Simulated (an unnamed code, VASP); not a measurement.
# Mg3MoS2 (an interface model): VASP beside the unnamed code

```
Mg S Mo
1.0
     3.11996    0.00000    0.00000
    -1.55998    2.70196    0.00000
     0.00000    0.00000   24.90328
Mg S Mo
3 2 1
Direct
  0.66667 0.33333 0.28109
  0.33333 0.66667 0.37988
  0.66667 0.33333 0.47922
  0.66667 0.33333 0.58191
  0.66667 0.33333 0.70781
  0.00000 0.00000 0.64540
```

The cell was built by a generator and needn't be a form met in nature.

Alike in both runs: functional LDA; k mesh 8 × 8 × 1; occupations methfessel-paxton of order 1, width 0.1 eV; no spin polarisation.

The unnamed code relaxed the structure, and its values are those at the end. VASP's run is a single point on that final structure, the one shown.

|  | VASP | unnamed code |
| --- | --- | --- |
| version | VASP 6.6.1 | unnamed code |
| potentials or method | VASP PAW LDA potentials, release 64 (Mg, S, Mo_sv) | scalar-relativistic, plane waves, PAW |
| plane-wave cutoff (eV) | 520 | 420 |
| valence electrons in the cell | 32 | 56 |

|  | VASP | unnamed code | unnamed code less VASP |
| --- | --- | --- | --- |
| gap on the k mesh at the Fermi level (eV) | none | none | - |
| rms of the force components (eV/Å) | 0.025 | 0.030 | +0.0046 |

A gap of «none» marks a metal or a gap that the smearing closes. The two sets of potentials don't hold the same shells in valence. The unnamed code warned: «structure_snapped_to_symmetry».

Cost of the runs:

|  | VASP | unnamed code |
| --- | --- | --- |
| wall time | not given | 19 s |
| run on | 1 core | 2 threads |
| processor | Intel Xeon 6975P-C (Granite Rapids) | Arm Neoverse V2 |
| launch command | `mpirun -np 1 vasp_std > vasp.out` | `dft run input.yaml --threads 2 --pin off --max-ram 5120MiB --backend cpu --events-out ev --progress --plain --runs-dir out` |

Each run was timed once on a shared host, so it is rough. The unnamed code's time covers its whole relaxation, of 5 steps. The unnamed code was a development build. These times show the scale of the cost.
